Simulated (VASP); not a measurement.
Method: PBE GGA, VASP's PBE PAW potentials (set 64) (plane waves; VASP).

Input for VASP

KPOINTS:
```
Automatic mesh
0
Gamma
6 6 6
0 0 0
```

### INCAR
```
ALGO = Normal
EDIFF = 1E-6
ENCUT = 400
GGA = PE
ISIF = 2
ISMEAR = 0
LASPH = T
LCHARG = F
LMAXMIX = 4
LREAL = F
LWAVE = F
NELM = 100
PREC = Accurate
SIGMA = 0.05
SYSTEM = SrTe
```

**POSCAR**
```
SrTe
1
    0.0000000000     3.3969350000     3.2783300000
    3.3882300000     0.0000000000     3.2783300000
    3.3882300000     3.3969350000     0.0000000000
Sr Te
1 1
Direct
  0.0000000000   0.0000000000   0.0000000000
  0.4960210000   0.5039790000   0.5039790000
```

POTCAR, in this order: Sr_sv Te (PBE.64 set). Program: vasp_std.

What VASP printed:

**OUTCAR**
```
 ion  position               nearest neighbor table
   1  0.000  0.000  0.000-   2 3.28   2 3.28   2 3.36   2 3.40   2 3.40   2 3.42
   2  0.496  0.504  0.504-   1 3.28   1 3.28   1 3.36   1 3.40   1 3.40   1 3.42
  LATTYP: Found a face centered orthorhombic cell.
 ALAT       =     6.5566600000
 B/A-ratio  =     1.0335231658
 C/A-ratio  =     1.0361784811
 Subroutine PRICEL returns:
 Original cell was already a primitive cell.
 Subroutine GETGRP returns: Found  4 space group operations
The static configuration has the point symmetry C_2v.
The dynamic configuration has the point symmetry C_2v.
 Subroutine INISYM returns: Found  4 space group operations
 Subroutine IBZKPT returns following result:
 Found     46 irreducible k-points:

 Following reciprocal coordinates:
            Coordinates               Weight
  0.000000  0.000000  0.000000      1.000000
  0.166667 -0.000000 -0.000000      8.000000
  0.333333 -0.000000 -0.000000      8.000000
  0.500000 -0.000000 -0.000000      4.000000
  0.166667  0.166667  0.000000      2.000000
  0.333333  0.166667 -0.000000      8.000000
  0.500000  0.166667 -0.000000      8.000000
...
```

File OSZICAR:
```
       N       E                     dE             d eps       ncg     rms          rms(c)
DAV:   1     0.614789887477E+02    0.61479E+02   -0.60571E+03  1104   0.936E+02
DAV:   2    -0.446496088704E+01   -0.65944E+02   -0.61735E+02  1360   0.188E+02
DAV:   3    -0.819105295871E+01   -0.37261E+01   -0.37065E+01  1596   0.403E+01
DAV:   4    -0.835042114586E+01   -0.15937E+00   -0.15925E+00  1668   0.772E+00
DAV:   5    -0.835209111234E+01   -0.16700E-02   -0.16698E-02  1504   0.876E-01    0.148E+01
DAV:   6    -0.824858716468E+01    0.10350E+00   -0.20320E-01  1388   0.258E+00    0.893E+00
DAV:   7    -0.825237250399E+01   -0.37853E-02   -0.22976E-01  1508   0.309E+00    0.948E-01
DAV:   8    -0.825170734449E+01    0.66516E-03   -0.27778E-02  1352   0.818E-01    0.278E-01
DAV:   9    -0.825198472372E+01   -0.27738E-03   -0.95326E-04  1468   0.244E-01    0.860E-02
DAV:  10    -0.825218737908E+01   -0.20266E-03   -0.16741E-04  1384   0.904E-02    0.193E-02
DAV:  11    -0.825221423011E+01   -0.26851E-04   -0.30472E-05  1444   0.372E-02    0.271E-02
DAV:  12    -0.825221496631E+01   -0.73619E-06   -0.20199E-06  1472   0.801E-03
   1 F= -.82522150E+01 E0= -.82522150E+01  d E =-.343634E-20
```

### OUTCAR
```
------------------------ aborting loop because EDIFF is reached ----------------------------------------
  FORCE on cell =-STRESS in cart. coord.  units (eV):
  Direction    XX          YY          ZZ          XY          YZ          ZX
  --------------------------------------------------------------------------------------
  Total       -0.1781430     -0.2602984      0.9215653      0.0000000      0.0000000      0.0000000
  in kB       -3.7821306     -5.5263610     19.5656337      0.0000000      0.0000000      0.0000000
  external PRESSURE =       3.4190474 kB  Pullay stress =       0.0000000 kB
  volume of cell :       75.46
      direct lattice vectors                 reciprocal lattice vectors
     0.000000000  3.396935000  3.278330000    -0.147569675  0.147191512  0.152516678
     3.388230000  0.000000000  3.278330000     0.147569675 -0.147191512  0.152516678
     3.388230000  3.396935000  0.000000000     0.147569675  0.147191512 -0.152516678
 POSITION                                       TOTAL-FORCE (eV/Angst)
 -----------------------------------------------------------------------------------
      0.00000      0.00000      0.00000         0.054205      0.000000      0.000000
      3.41519      3.39694      3.27833        -0.054205      0.000000      0.000000
 -----------------------------------------------------------------------------------
    total drift:                               -0.000035     -0.000000     -0.000000
  FREE ENERGIE OF THE ION-ELECTRON SYSTEM (eV)
  ---------------------------------------------------
  free  energy   TOTEN  =        -8.2522149663 eV

  energy  without entropy=       -8.2522149663  energy(sigma->0) =       -8.25221497
```
(Selected blocks of OUTCAR.)

The compound is SrTe in the rock salt structure. The cell was not relaxed at this level, atoms are displaced from their ideal sites.
